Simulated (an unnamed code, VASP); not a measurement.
## SnTe: VASP beside the unnamed code

Wanted: the spread between two codes on one cell, functional and k mesh. The cell is taken from a series of runs on this material, whose earlier steps may have relaxed, scaled, displaced or heated it; both programs get it as it stands.

Method: plane waves, with VASP 6.6.1 beside it; PBE, spin-orbit coupling, in the unnamed code.

## (1) The starting structure

The cell holds 12 atoms: 6 Sn and 6 Te. Its edges and angles: a = 4.652 Å, b = 4.501 Å, c = 53.500 Å, α = 90.0°, β = 90.0°, γ = 90.0°. Vacuum lies along c.

## (2) the unnamed code: single point, PBE, spin-orbit coupling

The unnamed code runs on its PAW fully relativistic soft_1 files.

A single point takes one fixed geometry, so differences don't come from the geometry; what else differs is listed under the comparison.

File input.yaml:

```yaml
crystal:
  lattice:
    - [4.6516617179, 0.0, 0.0]
    - [0.0, 4.5012609726, 0.0]
    - [0.0, 0.0, 53.5]
  atoms:
    - { symbol: Sn, position: [0.0794485047, 0.25, 0.3586322393] }
    - { symbol: Sn, position: [0.5790509245, 0.75, 0.4145226432] }
    - { symbol: Te, position: [0.5205384557, 0.75, 0.359492056] }
    - { symbol: Te, position: [0.0186134616, 0.25, 0.4131505321] }
    - { symbol: Sn, position: [0.9240220555, 0.75, 0.5292745012] }
    - { symbol: Sn, position: [0.4240220555, 0.25, 0.4707254988] }
    - { symbol: Te, position: [0.488326598, 0.25, 0.525615315] }
    - { symbol: Te, position: [0.988326598, 0.75, 0.474384685] }
    - { symbol: Sn, position: [0.0790509245, 0.25, 0.5854773568] }
    - { symbol: Sn, position: [0.5794485047, 0.75, 0.6413677607] }
    - { symbol: Te, position: [0.5186134616, 0.75, 0.5868494679] }
    - { symbol: Te, position: [0.0205384557, 0.25, 0.640507944] }
  periodic: [true, true, false]
kpoints:
  mp_grid: { grid: [4, 4, 1] }
  band_path:
    path:
      - [0.0, 0.0, 0.0]
      - [0.5, 0.0, 0.0]
      - [0.5, 0.5, 0.0]
      - [0.0, 0.5, 0.0]
      - [0.4, 0.0, 0.0]
      - [0.15, 0.0, 0.0]
    npoints: 1
hamiltonian:
  xc: pbe
  pseudopotentials: { kind: paw_fr, paw: { folder: soft_1 } }
scf:
  occupations: { method: fermi_dirac, width: 0.02 }
  n_extra_bands: 16
magnetization:
  noncollinear: true
  spin_orbit: true
output:
  eigenvalues: true
  forces: true
  stress: true
```

On the command line:

```sh
> dft run input.yaml --threads 3 --pin off --max-ram 92160MiB --backend cuda --events-out ev --progress --plain --runs-dir out --devices 1 --max-vram 13GiB
```

Numbers of over 12 decimals in the logs are rounded to 6 here.

The log of the run:

```text
scf.n_extra_bands = 16 over 180 filled bands (N_el = 180.0): the run solves 196 bands
GPUs: using 1 of 1 available (devices: 1).
Engine: dft, x86_64-unknown-linux-gnu
Pseudopotentials: kind: paw_fr
Pseudopotential: Sn, paw, valence charge 14, recommended cutoff 420 eV (normal), soft_1/Sn.paw
Pseudopotential: Te, paw, valence charge 16, recommended cutoff 420 eV (normal), soft_1/Te.paw
Functional definition: PBE
  parameter kappa = 0.804
  parameter beta = 0.066725
  exchange = pbe_x(kappa = kappa, mu = beta*pi^2/3)
  correlation = pbe_c(beta = beta)
non-collinear run that drives no moment, with spin-orbit: no starting moment large enough to seed its density (crystal.atoms[].spin), no starting occupations that ask for one, no magnetisation constraint and no magnetic field, so the semilocal B_xc is pinned to zero
device memory: the entry about to start is reckoned to put 12.6 GiB on a device that reports 41.5 GiB free (of which the cap on the GPU budget leaves the run 13.0 GiB)
GPU FFT provider: cuFFT
GPU libraries: cuBLAS 13.8.2, cuFFT 12.4.0, cuSOLVER 12.3.4
Crystal: 12 atoms, lattice volume = 1120.201 Å³
Basis set: ecut = 420 eV, 21915 PW (Γ), exchange–correlation on 64×64×720 points (8 copies of the dense FFT grid, shifted against one another)
Bands: 196, of which v1, the nominal top of the filled ones, is band 180 counted from 1 (179 counted from 0)
Symmetry: 4 space group operations + 4 with time reversal
Magnetic group: BNS 31.124 (UNI 222), of the structure as read, at distance tolerance 1.0e-4 Å
k-points: 9 of 16 (time reversal used)
Projection manifold: j_resolved (fully-relativistic pseudo-atomic orbitals)
Non-local potential: Sn, projectors of the file, resolved by j, l = 0: 2, l = 1: 4, l = 2: 4, l = 3: 2
Non-local potential: Te, projectors of the file, resolved by j, l = 0: 2, l = 1: 4, l = 2: 4, l = 3: 2
PAW form: soft (Blöchl's): semilocal exchange-correlation on the pseudo side does not see the compensation charge
PAW one-centre angular grid: Sn, 590 points (default); XC on 96 Gauss nodes
PAW one-centre angular grid: Te, 590 points (default); XC on 64 Gauss nodes
Initial density: superposition of atomic densities (neutral atoms: chi_scale 0, normalization atom)
Initial wavefunctions: pseudopotential atomic-orbital guess
GPU buffer pool allocated for 368640 grid points (all kernels)
GPU transforms: local potential and band sums: pruned to the plane-wave sphere, on 32×32×360
Functional: x = pbe(κ = 0.804, μ = 0.219515), c = pbe(β = 0.066725)
iter 1 solved again at ethr=1.07e-3 eV; its pass at ethr=3.10e-3 eV (dr2=1.93e0 eV) is discarded
SCF iter   1: F=—  HF=-78058.514087 eV  |F-HF|=—  |Δ(HF+E_count)|=         —  Δρ=9.36e-3  dr2=1.94e0  dr2_m=0.00e0 (ungated)  ethr=1.07e-3  |M|=0.00e0 ∫|m|=0.00e0 μB  |m|>n=0.0e0 m-floor=0.0e0 τ_xc=0.0e0  β_m=0.30  ⟨swp⟩=3.6  Hψ=12659  notcnv=0  defer=4
preconditioner: auto → Resta (q_TF=auto, 2.012 Å⁻¹)  ε∞=2.6  [insulator: Δε(μ)=1.057 eV  Ē_g=6.886 eV  σ=0.020 eV  W_gap=1.00  n_scr=170 (ndim 8)  ℏωp=8.6 eV  f_vac=0.637  D(μ)=0.00/eV (n_scr^D=0)  ε∞_Penn≈2.6  vacuum switching on, ρ_ref=3.4e-3 e/Å³]
spin=Noncollinear: Resta preconditioning applied to the charge; magnetization (m_x, m_y, m_z) channels mix plain (no charge-response kernel on spin).
SCF iter   2: F=—  HF=-78058.217239 eV  |F-HF|=—  |Δ(HF+E_count)|=   2.97e-1  Δρ=6.29e-3  dr2=6.69e-1  dr2_m=0.00e0 (ungated)  ethr=1.07e-3  |M|=0.00e0 ∫|m|=0.00e0 μB  |m|>n=0.0e0 m-floor=0.0e0 τ_xc=0.0e0  β_m=0.50  ⟨swp⟩=5.4  Hψ=2599  notcnv=0
SCF iter   3: F=—  HF=-78058.176160 eV  |F-HF|=—  |Δ(HF+E_count)|=   4.11e-2  Δρ=2.53e-3  dr2=8.78e-1  dr2_m=0.00e0 (ungated)  ethr=3.71e-4  |M|=0.00e0 ∫|m|=0.00e0 μB  |m|>n=0.0e0 m-floor=0.0e0 τ_xc=0.0e0  β_m=0.41  ⟨swp⟩=7.2  Hψ=3700  notcnv=0  defer=62
SCF iter   4: F=—  HF=-78058.118755 eV  |F-HF|=—  |Δ(HF+E_count)|=   5.74e-2  Δρ=1.61e-3  dr2=3.42e-2  dr2_m=0.00e0 (ungated)  ethr=3.71e-4  |M|=0.00e0 ∫|m|=0.00e0 μB  |m|>n=0.0e0 m-floor=0.0e0 τ_xc=0.0e0  β_m=0.57  ⟨swp⟩=6.0  Hψ=2479  notcnv=0  defer=87
SCF iter   5: F=—  HF=-78058.119649 eV  |F-HF|=—  |Δ(HF+E_count)|=   8.95e-4  Δρ=3.12e-4  dr2=3.45e-3  dr2_m=0.00e0 (ungated)  ethr=1.90e-5  |M|=0.00e0 ∫|m|=0.00e0 μB  |m|>n=0.0e0 m-floor=0.0e0 τ_xc=0.0e0  β_m=0.62  ⟨swp⟩=4.8  Hψ=3592  notcnv=0  defer=86
SCF iter   6: F=—  HF=-78058.120350 eV  |F-HF|=—  |Δ(HF+E_count)|=   7.01e-4  Δρ=1.33e-4  dr2=3.09e-4  dr2_m=0.00e0 (ungated)  ethr=1.92e-6  |M|=0.00e0 ∫|m|=0.00e0 μB  |m|>n=0.0e0 m-floor=0.0e0 τ_xc=0.0e0  β_m=0.72  ⟨swp⟩=3.1  Hψ=3248  notcnv=0  defer=78
SCF iter   7: F=—  HF=-78058.119761 eV  |F-HF|=—  |Δ(HF+E_count)|=   5.89e-4  Δρ=4.95e-5  dr2=1.14e-4  dr2_m=0.00e0 (ungated)  ethr=1.72e-7  |M|=0.00e0 ∫|m|=0.00e0 μB  |m|>n=0.0e0 m-floor=0.0e0 τ_xc=0.0e0  β_m=0.66  ⟨swp⟩=3.6  Hψ=4108  notcnv=0  defer=78
[...]
atom  10  Sn     0.00125747     0.00000000    -0.01897318
  atom  11  Te    -0.01058529     0.00000000     0.10001216
  atom  12  Te    -0.00580906     0.00000000     0.08980449
  max |Σ_I F_I| component: 3.51e-6 eV/Å
--- 2D stress c σ (N/m, compression-positive) ---
        1.430047       0.000000       0.000000
        0.000000       1.861685       0.000000
        0.000000       0.000000       0.000000
  P = ½ c Tr σ = 1.6459 N/m
--- Band table (eV; the first three rows and the last of 9) ---
  k-point 0: bands = [... 176 lower, -4.6864, -4.6864, -4.6266, -4.6266, -3.5698, -3.5698, -2.6389, -2.6389, ... 12 higher]
  k-point 1: bands = [... 176 lower, -4.7475, -4.6958, -4.6744, -4.6387, -3.4156, -3.4076, -3.0020, -2.9797, ... 12 higher]
  k-point 2: bands = [... 176 lower, -4.7539, -4.7539, -4.7215, -4.7215, -3.3933, -3.3933, -3.3651, -3.3651, ... 12 higher]
  k-point 8: bands = [... 176 lower, -5.6688, -5.6688, -5.6437, -5.6437, -1.9860, -1.9860, -1.9455, -1.9455, ... 12 higher]
  ° read free of the cell's end (the report's vacuum.weakly_bound_levels)
```

Run time: 17 s. Hardware: 1 × NVIDIA H100 80GB HBM3 (shared by up to 6 runs) with 3 threads of AMD EPYC 7R13 (Zen 3), shared host; peak memory 2.1 GiB.

In the SCF lines HF is the Harris–Foulkes energy and dr2 the Hartree energy of the density residual, in eV; the loop may stop once dr2 is under the threshold and the program's other checks hold. Hψ counts applications of the Hamiltonian.

(Continued in part 2 of 2.)

[Lines on the potential files, build, host, timing and source positions are cut from VASP's logs without a mark.]

[Logs are printed without paths, hosts, clocks, repeated set-up lines and the standing remarks that a program may print on its own settings, such as how far it seeks lower states.]

[Hosts, paths, dates, database ids (printed as entryN), source tags and the programs' standing remarks are cut or masked in the printed files.]

[VASP runs that did not converge can be left out without a line of their own.]
